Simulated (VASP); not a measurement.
# CeZnNi4 (F-43m) in VASP: single point with PBE

Aim: the single point of CeZnNi4 with PBE.

Everything below comes from runs of VASP 6.6.1. Logs are shortened: lines on timing, memory, paths and dates and some standing lists are left out, and cuts for length are marked.

### 1 The cell of the first run

It takes space group F-43m (No. 216, cubic). Conventional cell: a = 6.835 Å, b = 6.835 Å, c = 6.835 Å, α = 90.00°, β = 90.00°, γ = 90.00°. Within 3.2 Å of Ni (site symmetry 3m) lie 6 Ni at 2.40 to 2.43 Å and 3 Zn at 2.83 Å and 3 Ce at 2.84 Å. Ce (site symmetry -43m) has 12 Ni at 2.84 Å and 4 Zn at 2.96 Å within 3.7 Å. Within 3.7 Å of Zn (site symmetry -43m) lie 12 Ni at 2.83 Å and 4 Ce at 2.96 Å.

### 2 Single point, PBE

POSCAR reads:

```
CeZnNi4
1.0
    0.0000000000      3.4177210000      3.4177210000
    3.4177210000      0.0000000000      3.4177210000
    3.4177210000      3.4177210000      0.0000000000
Ni Ce Zn
4 1 1
Direct
    0.6256700000      0.6256700000      0.6256700000
    0.1229900000      0.6256700000      0.6256700000
    0.6256700000      0.6256700000      0.1229900000
    0.6256700000      0.1229900000      0.6256700000
    0.2500000000      0.2500000000      0.2500000000
    0.0000000000      0.0000000000      0.0000000000
```

INCAR.step1 reads:

```
PREC     = Accurate       # precision mode
ENCUT    = 520            # plane-wave cutoff, eV
EDIFF    = 1E-6           # SCF threshold, eV
ISMEAR   = -1             # smearing method
SIGMA    = 0.1            # smearing width, eV
LREAL    = F              # projectors in reciprocal space
LASPH    = T              # aspherical terms in the spheres
NELM     = 200            # most SCF steps
ALGO     = Normal         # electronic algorithm
ISIF     = 2              # what is computed and relaxed
LWAVE    = F              # write WAVECAR
LCHARG   = T              # write CHGCAR
LMAXMIX  = 6              # l up to which the mixer works
GGA      = PE             # functional
NBANDS   = 41             # bands
GGA_COMPAT= F            
NEDOS    = 2001           # points of the DOS
LORBIT   = 11             # projections on sites
```

KPOINTS.step1 reads:

```
regular mesh
0
Gamma
  5 5 5
```

INCAR.step2 reads:

```
PREC     = Accurate       # precision mode
ENCUT    = 520            # plane-wave cutoff, eV
EDIFF    = 1E-6           # SCF threshold, eV
ISMEAR   = -5             # smearing method
SIGMA    = 0.1            # smearing width, eV
LREAL    = F              # projectors in reciprocal space
LASPH    = T              # aspherical terms in the spheres
NELM     = 200            # most SCF steps
ALGO     = Normal         # electronic algorithm
ISIF     = 2              # what is computed and relaxed
LWAVE    = F              # write WAVECAR
LCHARG   = F              # write CHGCAR
LMAXMIX  = 6              # l up to which the mixer works
GGA      = PE             # functional
LORBIT   = 11             # projections on sites
NBANDS   = 41             # bands
NEDOS    = 2001           # points of the DOS
ICHARG   = 11             # starting density
GGA_COMPAT= F
```

KPOINTS.step2 reads:

```
regular mesh
0
Gamma
  8 8 8
```

Potentials or basis: VASP PAW PBE potentials, release 64 (Ni, Ce, Zn).

Command:

```bash
> cat potpaw_PBE.64/Ni/POTCAR potpaw_PBE.64/Ce/POTCAR potpaw_PBE.64/Zn/POTCAR > POTCAR
> cp INCAR.step1 INCAR
> cp KPOINTS.step1 KPOINTS
> mpirun -np 1 vasp_std > vasp.out
> cp INCAR.step2 INCAR
> cp KPOINTS.step2 KPOINTS
> mpirun -np 1 vasp_std > vasp.out
```

OUTCAR:

```text
PREC = Accurate
   ENCUT = 520
   EDIFF = 1E-6
   ISMEAR = -5
   LREAL = F
   LASPH = T
   NELM = 200
   ISIF = 2
   GGA = PE
   LORBIT = 11
   ICHARG = 11

 ion  position               nearest neighbor table
   1  0.626  0.626  0.626-   2 2.40   3 2.40   4 2.40   3 2.43   4 2.43   2 2.43   6 2.83   6 2.83
                             6 2.83   5 2.84   5 2.84   5 2.84
   2  0.123  0.626  0.626-   1 2.40   3 2.40   4 2.40   1 2.43   3 2.43   4 2.43   6 2.83   6 2.83
                             6 2.83   5 2.84   5 2.84   5 2.84
   3  0.626  0.626  0.123-   1 2.40   2 2.40   4 2.40   1 2.43   4 2.43   2 2.43   6 2.83   6 2.83
                             6 2.83   5 2.84   5 2.84   5 2.84
   4  0.626  0.123  0.626-   1 2.40   2 2.40   3 2.40   3 2.43   1 2.43   2 2.43   6 2.83   6 2.83
                             6 2.83   5 2.84   5 2.84   5 2.84
   5  0.250  0.250  0.250-   2 2.84   3 2.84   4 2.84   1 2.84   2 2.84   4 2.84   1 2.84   2 2.84
                             3 2.84   1 2.84   3 2.84   4 2.84   6 2.96   6 2.96   6 2.96   6 2.96
   6  0.000  0.000  0.000-   1 2.83   3 2.83   4 2.83   1 2.83   2 2.83   3 2.83   1 2.83   2 2.83
                             4 2.83   2 2.83   3 2.83   4 2.83   5 2.96   5 2.96   5 2.96   5 2.96

  LATTYP: Found a face centered cubic cell.
 ALAT       =     6.8354420000

  Lattice vectors:

 A1 = (   0.0000000000,   3.4177210000,   3.4177210000)
 A2 = (   3.4177210000,   0.0000000000,   3.4177210000)
 A3 = (   3.4177210000,   3.4177210000,   0.0000000000)

Analysis of symmetry for initial positions (statically):
=====================================================================
 Subroutine PRICEL returns:
 Original cell was already a primitive cell.

 Routine SETGRP: Setting up the symmetry group for a
 face centered cubic supercell.

 Subroutine GETGRP returns: Found 24 space group operations
 (whereof 24 operations were pure point group operations)
 out of a pool of 48 trial point group operations.

The static configuration has the point symmetry T_d .

Analysis of symmetry for dynamics (positions and initial velocities):
=====================================================================
 Subroutine PRICEL returns:
 Original cell was already a primitive cell.

 Routine SETGRP: Setting up the symmetry group for a
 face centered cubic supercell.

 Subroutine GETGRP returns: Found 24 space group operations
 (whereof 24 operations were pure point group operations)
 out of a pool of 48 trial point group operations.

The dynamic configuration has the point symmetry T_d .

 Subroutine INISYM returns: Found 24 space group operations
 (whereof 24 operations are pure point group operations),
 and found     1 'primitive' translations

----------------------------------------------------------------------------------------

                                     Primitive cell

  volume of cell :      79.8435

  direct lattice vectors                    reciprocal lattice vectors
     0.000000000  3.417721000  3.417721000    -0.146296319  0.146296319  0.146296319
     3.417721000  0.000000000  3.417721000     0.146296319 -0.146296319  0.146296319
     3.417721000  3.417721000  0.000000000     0.146296319  0.146296319 -0.146296319

  length of vectors
     4.833387391  4.833387391  4.833387391     0.253392657  0.253392657  0.253392657

  position of ions in fractional coordinates (direct lattice)
     0.625670000  0.625670000  0.625670000
     0.122990000  0.625670000  0.625670000
     0.625670000  0.625670000  0.122990000
     0.625670000  0.122990000  0.625670000
     0.250000000  0.250000000  0.250000000
     0.000000000  0.000000000  0.000000000

  ion indices of the primitive-cell ions
   primitive index   ion index
                 1           1
                 2           2
                 3           3
                 4           4
                 5           5
                 6           6

----------------------------------------------------------------------------------------

 KPOINTS: regular mesh

Automatic generation of k-mesh.
 Grid dimensions read from file:
 generate k-points for:    8    8    8

 Generating k-lattice:

  Cartesian coordinates                     Fractional coordinates (reciprocal lattice)
    -0.018287040  0.018287040  0.018287040     0.125000000  0.000000000  0.000000000
     0.018287040 -0.018287040  0.018287040     0.000000000  0.125000000  0.000000000
     0.018287040  0.018287040 -0.018287040     0.000000000  0.000000000  0.125000000

  Length of vectors
     0.031674082  0.031674082  0.031674082

  Shift w.r.t. Gamma in fractional coordinates (k-lattice)
     0.000000000  0.000000000  0.000000000

 TETIRR: Found     76 inequivalent tetrahedra from     3072

 Subroutine IBZKPT returns following result:
 ===========================================

 Found     29 irreducible k-points:

 Following reciprocal coordinates:
            Coordinates               Weight
  0.000000  0.000000  0.000000      1.000000
  0.125000  0.000000  0.000000      8.000000
  0.250000  0.000000  0.000000      8.000000
  0.375000  0.000000  0.000000      8.000000
  0.500000  0.000000  0.000000      4.000000
  0.125000  0.125000  0.000000      6.000000
[... 16 lines left out ...]
  0.500000  0.250000  0.125000     48.000000
 -0.375000  0.250000  0.125000     24.000000
 [... further k-points ...]
   k-points           NKPTS =     29   k-points in BZ     NKDIM =     29   number of bands    NBANDS=     41
   number of dos      NEDOS =   2001   number of ions     NIONS =      6
   total plane-waves  NPLWV =  46656
   dimension x,y,z NGX =    36 NGY =   36 NGZ =   36
   dimension x,y,z NGXF=    72 NGYF=   72 NGZF=   72
   ions per type =               4   1   1
   NGX,Y,Z   is equivalent  to a cutoff of  12.38, 12.38, 12.38 a.u.
   NGXF,Y,Z  is equivalent  to a cutoff of  24.76, 24.76, 24.76 a.u.
 SYSTEM =  unknown system
   PREC   = accura    normal or accurate (medium, high low for compatibility)
   ISTART =      0    job   : 0-new  1-cont  2-samecut
   ICHARG =     11    charge: 1-file 2-atom 10-const
   ISPIN  =      1    spin polarized calculation?
   LNONCOLLINEAR =      F non collinear calculations
   LSORBIT =      F    spin-orbit coupling
   LASPH  =      T    aspherical Exc in radial PAW
   ENCUT  =  520.0 eV  38.22 Ry    6.18 a.u.   8.99  8.99  8.99*2*pi/ulx,y,z
   NELM   =    200;   NELMIN=  2; NELMDL=  0     # of ELM steps
   EDIFF  = 0.1E-05   stopping-criterion for ELM
   LREAL  =      F    real-space projection
   EDIFFG = 0.1E-04   stopping-criterion for IOM
   NSW    =      0    number of steps for IOM
   IBRION =     -1    ionic relax: 0-MD 1-quasi-New 2-CG
   NFREE  =      0    steps in history (QN), initial steepest desc. (CG)
   ISIF   =      2    stress and relaxation
   ISYM   =      2    0-nonsym 1-usesym 2-fastsym
   POTIM  = 0.5000    time-step for ionic-motion
   TEBEG  =    0.0;   TEEND  =   0.0 temperature during run
   PSTRESS=    0.0 pullay stress
   NELECT =      64.0000    total number of electrons
   NUPDOWN=      -1.0000    fix difference up-down
   EMIN   =  10.00;   EMAX   =-10.00  energy-range for DOS
   EFERMI =   0.00;   METHOD = LEGACY
   ISMEAR =    -5;   SIGMA  =   0.10  broadening in eV -4-tet -1-fermi 0-gaus
   EFERMI_NEDOS =   21; number of points for ismear=-14 and -15
   IALGO  =     38    algorithm
   IMIX   =      4    mixing-type and parameters
     AMIX     =   0.40;   BMIX     =  1.00
     AMIX_MAG =   1.60;   BMIX_MAG =  1.00
  volume/ion in A,a.u.               =      13.31        89.80
  Fermi-wavevector in a.u.,A,eV,Ry     =   1.520740  2.873781 31.465503  2.312649
  Thomas-Fermi vector in A             =   2.629549
   LORBIT       =     11    0 simple, 1 ext, 2 COOP (PROOUT), +10 PAW based schemes
   GGA     = PE    functional components
   LHFCALC =     F    Hartree Fock is set to
   AEXX    =    0.0000 exact exchange contribution
   IVDW    =     0    specifies the selected vdW correction
   LEPSILON=     F    determine dielectric tensor
   LRPA    =     F    only Hartree local field effects (RPA)
 non-spin polarized calculation
 Fermi weights with tetrahedron method with Bloechl corrections
  energy-cutoff  :      520.00
  volume of cell :       79.84
 maximum number of plane-waves:      2180

 number of electron      63.9999986 magnetization

 Free energy of the ion-electron system (eV)
  ---------------------------------------------------
  ext. energy  EPLUGINS =         0.00000000
  ---------------------------------------------------
  free energy    TOTEN  =       -31.20537472 eV

  energy without entropy =      -31.20537472  energy(sigma->0) =      -31.20537472

 E-fermi :   8.8847     XC(G=0): -12.7110

 val. band max:        8.9037191541   @ k =   0.0000   0.0000   0.0000
 cond. band min:       8.8285191367   @ k =  -0.2500   0.5000   0.2500
 fundamental gap:     -0.0752000174
 Fermi energy:         8.8847278652

 k-point     1 :       0.0000    0.0000    0.0000
  band No.  band energies     occupation
      1     -25.2463      2.00000
      2      -8.2261      2.00000
      3      -8.2261      2.00000
      4      -8.2261      2.00000
      5       0.7173      2.00000
      6       1.6829      2.00000
[... 33 lines left out ...]
     40       9.8025      0.00000
     41       9.8025      0.00000

 k-point     2 :       0.1250    0.0000    0.0000
  band No.  band energies     occupation
      1     -25.2449      2.00000
      2      -8.2577      2.00000
      3      -8.2276      2.00000
      4      -8.2276      2.00000
      5       0.9303      2.00000
      6       1.6670      2.00000
[... 962 lines left out ...]
      1     -25.2347      2.00000
      2      -8.3937      2.00000
      3      -8.2897      2.00000
      4      -8.2513      2.00000
      5       1.5939      2.00000
      6       1.6304      2.00000
[... 33 lines left out ...]
     40      10.0004      0.00000
     41      10.4066      0.00000

 [... further k-points ...]

------------------------ aborting loop because EDIFF is reached ----------------------------------------

  FORCE on cell =-STRESS in cart. coord.  units (eV):
  Direction    XX          YY          ZZ          XY          YZ          ZX
  --------------------------------------------------------------------------------------
  -------------------------------------------------------------------------------------
  Total        8.1965508      8.1965508      8.1965508     -0.0000000     -0.0000000      0.0000000
  in kB      164.4757596    164.4757596    164.4757596     -0.0000000     -0.0000000      0.0000000
  external PRESSURE =     164.4757596 kB  Pullay stress =       0.0000000 kB

 VOLUME and BASIS-vectors are now :
 -----------------------------------------------------------------------------
  energy-cutoff  :      520.00
  volume of cell :       79.84
      direct lattice vectors                 reciprocal lattice vectors
     0.000000000  3.417721000  3.417721000    -0.146296319  0.146296319  0.146296319
     3.417721000  0.000000000  3.417721000     0.146296319 -0.146296319  0.146296319
     3.417721000  3.417721000  0.000000000     0.146296319  0.146296319 -0.146296319

 POSITION                                       TOTAL-FORCE (eV/Angst)
 -----------------------------------------------------------------------------------
      4.27673      4.27673      4.27673         0.119056      0.119056      0.119056
      4.27673      2.55871      2.55871         0.119056     -0.119056     -0.119056
      2.55871      2.55871      4.27673        -0.119056     -0.119056      0.119056
      2.55871      4.27673      2.55871        -0.119056      0.119056     -0.119056
      1.70886      1.70886      1.70886         0.000000      0.000000      0.000000
      0.00000      0.00000      0.00000         0.000000      0.000000      0.000000
 -----------------------------------------------------------------------------------
    total drift:                               -0.000001     -0.000001     -0.000002

  FREE ENERGIE OF THE ION-ELECTRON SYSTEM (eV)
  ---------------------------------------------------
  free  energy   TOTEN  =       -31.2053747208 eV

  energy  without entropy=      -31.2053747208  energy(sigma->0) =      -31.20537472

 total charge

# of ion       s       p       d       f       tot
--------------------------------------------------
    1        0.546   0.478   8.399   0.000   9.423
    2        0.546   0.478   8.399   0.000   9.423
    3        0.546   0.478   8.399   0.000   9.423
    4        0.546   0.478   8.399   0.000   9.423
    5        2.062   5.673   1.175   0.947   9.857
    6        0.651   0.409   9.729   0.000  10.788
--------------------------------------------------
tot          4.897   7.993  44.501   0.947  58.337
```

It took 2.6 min on 1 thread of Intel Xeon (Emerald Rapids), shared host; peak memory 0.26 GiB.

What came out:

* Valence electrons inside the program's atomic spheres: Ni 9.42; Ce 9.86; Zn 10.79

Levels at points of the mesh, in eV from the Fermi level:
```tsv
k point	band 30	band 31	band 32	band 33	band 34	band 35
(0.00, 0.00, 0.00)	-0.45	-0.39	0.02	0.02	0.02	0.69
(0.50, 0.00, 0.00)	-0.91	-0.33	0.02	0.24	0.24	0.63
(0.50, 0.50, 0.00)	-1.00	-0.93	-0.83	0.62	0.66	0.70
```

Caveat: spin-orbit coupling is left out, which moves the levels of the heavy elements; semilocal functionals describe open f shells poorly, which spoils levels, moments and volumes. Spin polarisation is off, so any magnetic state and its effect on volume and gap are missing.
